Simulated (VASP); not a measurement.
Calculation: PBEsol GGA, VASP's PBE PAW potentials (set 64) (plane waves; VASP).

Gaps are without spin-orbit coupling.

Question: Order these relaxed crystals by band gap, smallest first: SnGeSe2, Pmc2_1 (26); ZnCdSe2, P-4m2 (115); CsCdF3, Pm-3m (221); GeF4, I-43m (217).

Answer: SnGeSe2, Pmc2_1 (26) (0.43 eV), ZnCdSe2, P-4m2 (115) (0.73 eV), CsCdF3, Pm-3m (221) (3.18 eV), GeF4, I-43m (217) (5.39 eV)
